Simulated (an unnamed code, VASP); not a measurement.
# Cross-check of In8GaN9 (random wurtzite alloy of GaN and InN) between VASP and the unnamed code

One calculation is typed for both programs; each brings its own data sets and cutoff. How far apart do they land? The structure shown is frame 17 of the unnamed code's trajectory.

Method: plane waves, with VASP 6.6.1 beside it; single point at revPBE, in the unnamed code.

### Step 1. Starting point

The cell holds 72 atoms: 4 Ga, 36 N and 32 In. Cell: a = 10.516 Å, b = 10.516 Å, c = 11.291 Å, α = 90.0°, β = 90.0°, γ = 120.0°. It derives from GaN (wurtzite), repeated 3×3×2. As first built, before any earlier steps moved the atoms: wurtzite GaN, 3 x 3 x 2 conventional cells, 32 of 36 Ga sites given to In at random (x = 0.889), lattice by Vegard's rule (a = 3.505 A, c = 5.645 A); every coordinate displaced by a Gaussian of 0.07 A.

Coordinates:

```xyz
72
Lattice="10.5162 0.0000 0.0000 -5.2581 9.1073 0.0000 0.0000 0.0000 11.2908" Properties=species:S:1:pos:R:3 pbc="T T T"
Ga    0.1112    0.0323    0.0430
Ga    8.7531    3.0289   11.2786
Ga   -3.4246    8.0788    8.3666
Ga    7.0462    2.0998    2.8651
N    -0.1219    2.0058    0.5922
N     0.1223    0.0256    3.4296
N    -0.0824    2.0008    6.1763
N     0.2053    0.0393    9.1616
N    -1.7363    4.9221    0.5751
N     8.6275    3.1105    3.5346
N    -1.7621    5.0733    6.3993
N    -1.7105    3.0985    9.3332
N    -3.6050    8.2312    0.6335
N    -3.4925    6.0991    3.4167
N    -3.4569    8.0222    6.3083
N    -3.4352    6.2695    9.1423
N     3.5614    1.9687    0.6770
N    -1.8436    9.0446    3.6052
N     3.5085    2.1723    6.5358
N    -1.8244    9.0544    9.0516
N     1.6408    5.0871    0.7172
N     1.8492    3.0300    3.4532
N     1.8268    4.9314    6.2447
N     1.6763    3.1905    9.1953
N    -0.0416    8.1048    0.6411
N    -0.0351    6.0932    3.6587
N    -0.0213    8.0771    6.3990
N     0.0562    6.0709    9.1951
N     7.1289    2.1578    0.8410
N     6.9049    0.1554    3.4687
N     7.0168    2.0908    6.2649
N     1.9471    9.0543    9.2212
N     5.3173    5.0220    0.7153
N     5.4630    2.9123    3.4611
N     5.2962    5.0418    6.2404
N     5.3642    2.9953    9.0664
N     3.5832    8.1344    0.7098
N     3.4329    6.0360    3.3638
N     3.4806    8.0123    6.3735
N     3.5663    6.0721    9.1167
In   -0.0364    2.0328    2.8613
In    5.2386    9.0352    5.5833
In    0.2077    1.9508    8.4793
In   -1.7904    5.1164    2.7514
In   -1.7813    3.1323    5.7193
In   -1.7053    5.1437    8.3884
In   -3.4950    6.0919    0.0604
In   -3.4450    8.0115    2.7749
In    7.0079    5.9968    5.5992
In   -1.8229    9.0765   11.2183
In    3.6071    2.0852    2.8610
In    3.4222    0.1532    5.7067
In    3.4913    2.1416    8.5966
In    1.8002    3.0502   11.2224
In    1.6413    5.0624    2.8981
In    1.8039    2.8641    5.5908
In    1.8421    5.1042    8.4043
In    0.0358    6.0269    0.0016
In   -0.1266    8.1833    2.7467
In    0.0171    5.9946    5.7421
In    0.1124    8.1252    8.6171
In    1.7379    9.0797   11.2424
In    7.0368    0.0156    5.7153
In    7.1578    1.9080    8.5073
In    5.2303    3.0042   11.2278
In    5.1895    5.0124    2.8902
In    5.2581    2.9314    5.5569
In    5.2277    5.0515    8.4518
In    3.4944    6.0983    0.0377
In    3.5141    8.0976    2.8524
In    3.4933    5.9834    5.5393
In    3.6126    7.9860    8.4283
```

### Step 2. The unnamed code: dynamics, revPBE

The unnamed code runs on its default PAW (the set named soft_2) files.

This run makes the geometry at which the two programs are then compared.

input.yaml

```yaml
crystal:
  lattice:
    - [10.5162, 0.0, 0.0]
    - [-5.2581, 9.1073, 0.0]
    - [0.0, 0.0, 11.2908]
  atoms:
    - { symbol: Ga, position: [0.01325, 0.00542, 0.00531] }
    - { symbol: "N", position: [0.12307, 0.22728, 0.05167] }
    - { symbol: In, position: [0.11403, 0.23214, 0.25543] }
    - { symbol: "N", position: [0.00062, 0.9979, 0.31047] }
    - { symbol: In, position: [0.98607, 0.98616, 0.49327] }
    - { symbol: "N", position: [0.11941, 0.22765, 0.55878] }
    - { symbol: In, position: [0.12706, 0.21678, 0.75094] }
    - { symbol: "N", position: [0.99207, 0.98967, 0.80896] }
    - { symbol: Ga, position: [0.00083, 0.33554, 0.00293] }
    - { symbol: "N", position: [0.10565, 0.5438, 0.05758] }
    - { symbol: In, position: [0.11106, 0.55998, 0.24185] }
    - { symbol: "N", position: [0.00581, 0.33313, 0.31449] }
    - { symbol: In, position: [0.00486, 0.34239, 0.50065] }
    - { symbol: "N", position: [0.10394, 0.56315, 0.55728] }
    - { symbol: In, position: [0.12611, 0.56809, 0.74268] }
    - { symbol: "N", position: [0.99857, 0.33473, 0.81004] }
    - { symbol: In, position: [0.00345, 0.67454, 0.00689] }
    - { symbol: "N", position: [0.11579, 0.8879, 0.05609] }
    - { symbol: In, position: [0.11212, 0.87767, 0.24659] }
    - { symbol: "N", position: [0.99655, 0.65901, 0.31697] }
    - { symbol: In, position: [0.99301, 0.65811, 0.49392] }
    - { symbol: "N", position: [0.11312, 0.89108, 0.56156] }
    - { symbol: Ga, position: [0.12222, 0.8824, 0.74081] }
    - { symbol: "N", position: [0.99267, 0.66766, 0.8115] }
    - { symbol: In, position: [0.32628, 0.99577, 0.99178] }
    - { symbol: "N", position: [0.4344, 0.21993, 0.05551] }
    - { symbol: In, position: [0.45531, 0.22541, 0.25548] }
    - { symbol: "N", position: [0.33205, 0.99959, 0.31412] }
    - { symbol: In, position: [0.33944, 0.01526, 0.50037] }
    - { symbol: "N", position: [0.44467, 0.2167, 0.56566] }
    - { symbol: In, position: [0.44718, 0.23451, 0.76395] }
    - { symbol: "N", position: [0.34186, 0.01568, 0.80996] }
    - { symbol: In, position: [0.33617, 0.33125, 0.99735] }
    - { symbol: "N", position: [0.45929, 0.55607, 0.06373] }
    - { symbol: In, position: [0.43563, 0.55685, 0.25915] }
    - { symbol: "N", position: [0.33184, 0.33737, 0.30404] }
    - { symbol: In, position: [0.33333, 0.31475, 0.49529] }
    - { symbol: "N", position: [0.44442, 0.5578, 0.56389] }
    - { symbol: In, position: [0.45451, 0.55845, 0.74946] }
    - { symbol: "N", position: [0.3478, 0.33565, 0.80051] }
    - { symbol: In, position: [0.33264, 0.66025, 0.00525] }
    - { symbol: "N", position: [0.4517, 0.89924, 0.06472] }
    - { symbol: In, position: [0.43738, 0.89476, 0.24416] }
    - { symbol: "N", position: [0.34516, 0.68434, 0.32263] }
    - { symbol: In, position: [0.32536, 0.65156, 0.50805] }
    - { symbol: "N", position: [0.43977, 0.87706, 0.56594] }
    - { symbol: In, position: [0.46025, 0.89319, 0.76516] }
    - { symbol: "N", position: [0.32719, 0.6633, 0.81703] }
    - { symbol: In, position: [0.66298, 0.0006, 0.99496] }
    - { symbol: "N", position: [0.78301, 0.22563, 0.05791] }
    - { symbol: Ga, position: [0.78337, 0.23234, 0.25263] }
    - { symbol: "N", position: [0.65886, 0.00123, 0.31115] }
    - { symbol: In, position: [0.66974, 0.00192, 0.50292] }
    - { symbol: "N", position: [0.78568, 0.21257, 0.56845] }
    - { symbol: In, position: [0.78759, 0.20948, 0.74905] }
    - { symbol: "N", position: [0.67131, 0.98484, 0.80408] }
    - { symbol: In, position: [0.65845, 0.33124, 0.99369] }
    - { symbol: "N", position: [0.77442, 0.55949, 0.05513] }
    - { symbol: In, position: [0.76446, 0.54808, 0.25246] }
    - { symbol: "N", position: [0.66823, 0.33327, 0.30751] }
    - { symbol: In, position: [0.65729, 0.32128, 0.49112] }
    - { symbol: "N", position: [0.77246, 0.55473, 0.5558] }
    - { symbol: In, position: [0.77501, 0.55931, 0.74829] }
    - { symbol: "N", position: [0.67381, 0.34137, 0.80959] }
    - { symbol: In, position: [0.66457, 0.67046, 0.00368] }
    - { symbol: "N", position: [0.78644, 0.90254, 0.06288] }
    - { symbol: In, position: [0.78194, 0.89276, 0.25077] }
    - { symbol: "N", position: [0.65456, 0.66743, 0.30135] }
    - { symbol: In, position: [0.66337, 0.66133, 0.49384] }
    - { symbol: "N", position: [0.78658, 0.8927, 0.5636] }
    - { symbol: In, position: [0.78143, 0.87589, 0.74565] }
    - { symbol: "N", position: [0.66535, 0.65571, 0.81765] }
kpoints:
  mp_grid: { grid: [1, 1, 1] }
hamiltonian:
  xc: revpbe
scf:
  occupations: { method: fermi_dirac, width: 0.05 }
output:
  forces: true
md:
  timestep: 1.0
  n_steps: 52
  ensemble: nvt_nose_hoover
  temperature: 400
  initial_velocities: maxwell_boltzmann
  seed: 4633
```

Run with:

```sh
> dft run input.yaml --threads 8 --pin off --max-ram 15872MiB --backend cpu --events-out ev --progress --plain --runs-dir out
```

Numbers of over 12 decimals in the logs are rounded to 6 here.

The program printed:

```text
Warning: md: disabling space-group detection — thermal motion breaks the input geometry's symmetry, so no spatial operation reduces the k-mesh or symmetrises the density; time reversal is kept, so that k and −k are solved as one point where they differ and the mesh holds both, and exact exchange and, on two spinor components, a DFT+U term hold to it where the run has them: on two components no moment then forms, and  [...]
Engine: dft, aarch64-unknown-linux-gnu
Pseudopotentials: kind: paw
Pseudopotential: Ga, paw, valence charge 13, recommended cutoff 420 eV (normal), Ga.paw
Pseudopotential: N, paw, valence charge 5, recommended cutoff 420 eV (normal), N.paw
Pseudopotential: In, paw, valence charge 13, recommended cutoff 420 eV (normal), In.paw
Functional definition: revPBE
  parameter kappa = 1.245
  parameter beta = 0.066725
  exchange = pbe_x(kappa = kappa, mu = beta*pi^2/3)
  correlation = pbe_c(beta = beta)
Crystal: 72 atoms, lattice volume = 1081.367 Å³
Basis set: ecut = 420 eV, 21199 PW (Γ), exchange–correlation on 144×144×160 points (8 copies of the dense FFT grid, shifted against one another)
Bands: 396, of which v1, the nominal top of the filled ones, is band 324 counted from 1 (323 counted from 0)
Symmetry: 1 space group operations
k-points: 1
Non-local potential: Ga, projectors of the file, l = 0: 2, l = 1: 2, l = 2: 3, l = 3: 1
Non-local potential: N, projectors of the file, l = 0: 2, l = 1: 2, l = 2: 1
Non-local potential: In, projectors of the file, l = 0: 2, l = 1: 2, l = 2: 2, l = 3: 2
PAW form: soft (Blöchl's): semilocal exchange-correlation on the pseudo side does not see the compensation charge
PAW frozen core: Ga, regenerated for the run's functional, and the local potential with it (the file was generated under x = pbe(κ = 0.804, μ = 0.219515), c = pbe(β = 0.066725))
PAW frozen core: N, regenerated for the run's functional, and the local potential with it (the file was generated under x = pbe(κ = 0.804, μ = 0.219515), c = pbe(β = 0.066725))
PAW frozen core: In, regenerated for the run's functional, and the local potential with it (the file was generated under x = pbe(κ = 0.804, μ = 0.219515), c = pbe(β = 0.066725))
PAW one-centre angular grid: Ga, 590 points (default); XC on 64 Gauss nodes
PAW one-centre angular grid: N, 110 points (default); XC on 64 Gauss nodes
PAW one-centre angular grid: In, 590 points (default); XC on 64 Gauss nodes
Initial density: superposition of atomic densities (neutral atoms: chi_scale 0, normalization atom), corrected by the library's trained network
Initial wavefunctions: pseudopotential atomic-orbital guess
Functional: x = revpbe(κ = 1.245, μ = 0.219515), c = pbe(β = 0.066725)
SCF iter   1: F=—  HF=-208313.777759 eV  |F-HF|=—  |Δ(HF+E_count)|=         —  Δρ=4.88e-3  dr2=5.10e-1  ethr=1.77e-3  ⟨swp⟩=6.0  Hψ=1454  notcnv=0  defer=1
preconditioner: auto → LDOS  [metal: Δε(μ)=0.091 eV  Ē_g=14.953 eV  σ=0.050 eV  W_gap=0.41  n_scr=290 (ndim 8)  ℏωp=28.7 eV  f_vac=0.013  D(μ)=22.01/eV (n_scr^D=144)  β→1.0]
SCF iter   2: F=—  HF=-208313.750069 eV  |F-HF|=—  |Δ(HF+E_count)|=   2.77e-2  Δρ=2.54e-3  dr2=8.40e-2  ethr=7.87e-5  ⟨swp⟩=3.0  Hψ=790  notcnv=0  defer=62
SCF iter   3: F=—  HF=-208313.735112 eV  |F-HF|=—  |Δ(HF+E_count)|=   1.50e-2  Δρ=1.23e-3  dr2=2.99e-2  ethr=1.30e-5  ⟨swp⟩=2.0  Hψ=659  notcnv=0  defer=62
SCF iter   4: F=—  HF=-208313.730602 eV  |F-HF|=—  |Δ(HF+E_count)|=   4.51e-3  Δρ=6.39e-4  dr2=9.04e-3  ethr=4.62e-6  ⟨swp⟩=2.0  Hψ=628  notcnv=0  defer=62
SCF iter   5: F=—  HF=-208313.729421 eV  |F-HF|=—  |Δ(HF+E_count)|=   1.18e-3  Δρ=3.11e-4  dr2=2.46e-3  ethr=1.40e-6  ⟨swp⟩=2.0  Hψ=629  notcnv=0  defer=62
SCF iter   6: F=—  HF=-208313.729106 eV  |F-HF|=—  |Δ(HF+E_count)|=   3.14e-4  Δρ=1.53e-4  dr2=6.03e-4  ethr=3.79e-7  ⟨swp⟩=2.0  Hψ=628  notcnv=0  defer=62
SCF iter   7: F=—  HF=-208313.729063 eV  |F-HF|=—  |Δ(HF+E_count)|=   4.39e-5  Δρ=6.33e-5  dr2=9.83e-5  ethr=9.31e-8  ⟨swp⟩=2.0  Hψ=624  notcnv=0  defer=62
SCF iter   8: F=—  HF=-208313.729072 eV  |F-HF|=—  |Δ(HF+E_count)|=   9.74e-6  Δρ=2.66e-5  dr2=1.70e-5  ethr=1.52e-8  ⟨swp⟩=2.0  Hψ=623  notcnv=0  defer=62
SCF iter   9: F=—  HF=-208313.729965 eV  |F-HF|=—  |Δ(HF+E_count)|=   8.93e-4  Δρ=1.06e-5  dr2=2.74e-6  ethr=2.63e-9  ⟨swp⟩=2.0  Hψ=684  notcnv=0  defer=62
SCF iter  10: F=—  HF=-208313.729965 eV  |F-HF|=—  |Δ(HF+E_count)|=   3.36e-7  Δρ=4.78e-6  dr2=5.84e-7  ethr=4.23e-10  ⟨swp⟩=2.0  Hψ=628  notcnv=0  defer=62
[...]
automatic band count: iteration 1 solves 375 bands in place of 396: the levels show a gap, and the empty bands left out lie too high to hold charge; the band table lists the bands solved (type scf.n_extra_bands for more)
md step    43: t =    43.00 fs  T =   883.7 K  F+E_penalty+E_count = -208318.89355289 eV  E_kin = 8.110239 eV  conserved = -208310.06771803 eV  (3 SCF iters)
[...]
md step    44: t =    44.00 fs  T =   896.3 K  F+E_penalty+E_count = -208319.05296876 eV  E_kin = 8.225554 eV  conserved = -208310.06800000 eV  (3 SCF iters)
[...]
md step    45: t =    45.00 fs  T =   903.1 K  F+E_penalty+E_count = -208319.16085724 eV  E_kin = 8.287802 eV  conserved = -208310.06816537 eV  (4 SCF iters)
[...]
md step    46: t =    46.00 fs  T =   903.9 K  F+E_penalty+E_count = -208319.21524729 eV  E_kin = 8.295354 eV  conserved = -208310.06821537 eV  (3 SCF iters)
md step    47: t =    47.00 fs  T =   898.8 K  F+E_penalty+E_count = -208319.21608734 eV  E_kin = 8.248554 eV  conserved = -208310.06815794 eV  (3 SCF iters)
md step    48: t =    48.00 fs  T =   888.0 K  F+E_penalty+E_count = -208319.16511788 eV  E_kin = 8.149571 eV  conserved = -208310.06800566 eV  (3 SCF iters)
md step    49: t =    49.00 fs  T =   871.9 K  F+E_penalty+E_count = -208319.06568987 eV  E_kin = 8.002207 eV  conserved = -208310.06777074 eV  (3 SCF iters)
md step    50: t =    50.00 fs  T =   851.2 K  F+E_penalty+E_count = -208318.92255443 eV  E_kin = 7.811665 eV  conserved = -208310.06746569 eV  (9 SCF iters)
md step    51: t =    51.00 fs  T =   826.4 K  F+E_penalty+E_count = -208318.74164761 eV  E_kin = 7.584316 eV  conserved = -208310.06710060 eV  (4 SCF iters)
[...]
md step    52: t =    52.00 fs  T =   798.4 K  F+E_penalty+E_count = -208318.52988772 eV  E_kin = 7.327473 eV  conserved = -208310.06668572 eV  (9 SCF iters)
SCF converged after 9 iterations
Free energy (F): -208318.529888 eV
Harris-Foulkes:  -208318.529888 eV  (|F-HF|=4.42e-8)
Internal energy: -208318.323965 eV  (E = F + TS)
E sigma→0 (E₀):  -208318.426926 eV
Entropy (-TS):   -0.205923 eV (-2.860 meV/atom)
Fermi energy:    9.755443 eV
--- Per-component energies (eV) ---
  E_band       = -23.580246
  E_kinetic    = 12961.882759
  E_local      = -48760.143429  (includes V_loc(G=0)·N_el)
  E_nonlocal   = 15161.479403
  E_hartree    = 19467.185696
  E_xc         = -9314.451659
  E_vxc        = -6119.638345  (∫ρ·V_xc dr)
  E_paw        = -145846.195875  (= ΣΔE_a)
  E_vpaw       = -12201.536910  (= ΣTr[D̂ρ^β])
  E_aug_tail   = 0.003750  (compensation charges beyond the density's cutoff)
  E_ewald      = -51988.774834
  E_core_change = 0.690224  (= ΣΔE_core)
  E_smearing   = -0.205923  (= −TS)
  E_closure    = 0.000000  (closes the sum)
  Σ components = -208318.529888   (vs F -208318.529888, Δ=0.00e0)
--- Forces (eV/Å), atoms counted from 1 ---
  atom   1  Ga     0.67504959    -0.85024086     1.39056746
  atom   2  N      0.47020306     0.76896547    -0.75117520
  atom   3  In    -0.10803004     0.01225040     0.24492342
  atom   4  N      1.24653304     0.66480054    -1.36512276
  atom   5  In    -1.70029708     0.29287846     0.85862261
  atom   6  N     -0.34373035    -0.16078249    -2.47295650
  atom   7  In     0.47495886     0.07671850     2.33284832
  atom   8  N      0.03985531     0.26645746    -1.81034650
  atom   9  Ga     0.78666627     0.22463749    -0.33446133
  atom  10  N     -0.08502189    -0.64366259    -0.03451836
  atom  11  In     0.88757819    -0.08150721     0.30910902
  atom  12  N     -1.13625586    -0.42211406    -0.90264761
  atom  13  In     0.96204816     0.03104181    -0.27998665
  atom  14  N      0.12221335    -0.81628470     0.81180898
  atom  15  In     1.00357616    -0.06417748    -1.01638896
  atom  16  N     -0.54764366     0.33766295     1.78955191
  atom  17  In    -0.63077214     0.27648394     0.24645419
  atom  18  N     -0.92664664     0.55958797    -0.20559364
  atom  19  In     0.06005537     0.33500230     0.51592322
  atom  20  N     -0.45485383    -0.13172707    -1.18631032
  atom  21  In    -0.61702015     0.57339792     1.04699171
  atom  22  N      1.14388525    -0.46919150     0.08631214
  atom  23  Ga     0.90484164    -0.68528526     1.49734822
  atom  24  N      0.37821096     1.57893194     0.01147120
[...]
atom  65  In    -0.30272609     0.43917780    -0.55343439
  atom  66  N      0.22936767     0.00614259     0.94877545
  atom  67  In     0.35462497    -0.71415588    -1.06789222
  atom  68  N      0.75008206    -0.63836574    -0.24043943
  atom  69  In     0.20616831     1.05760955     0.86464844
  atom  70  N     -0.10700282    -0.31513770     0.87526145
  atom  71  In    -0.59903296    -1.06175025    -0.38120094
  atom  72  N     -0.36827561     0.91461067    -1.01263532
  max |Σ_I F_I| component: 3.48e-5 eV/Å
--- MD trajectory: 52 steps, t = 0.0 → 52.0 fs ---
  final state: T = 798.4 K   F+E_penalty+E_count = -208318.52988772 eV   E_kin = 7.327473 eV
  conserved energy: peak-to-peak 9.482e-3 eV (1.317e-4 eV/atom) over 52.0 fs
```

It took 4.3 min on 8 threads of Arm Neoverse V1, shared host.

In the SCF lines HF is the Harris–Foulkes energy and dr2 the Hartree energy of the density residual, in eV; the loop may stop once dr2 is under the threshold and the program's other checks hold. Hψ counts applications of the Hamiltonian.

[end of part 1 of 2]

[Lines on the potential files, build, host, timing and source positions are cut from VASP's logs without a mark.]

[Logs are printed without paths, hosts, clocks, repeated set-up lines and the standing remarks that a program may print on its own settings, such as how far it seeks lower states.]

[Hosts, paths, dates, database ids (printed as entryN), source tags and the programs' standing remarks are cut or masked in the printed files.]
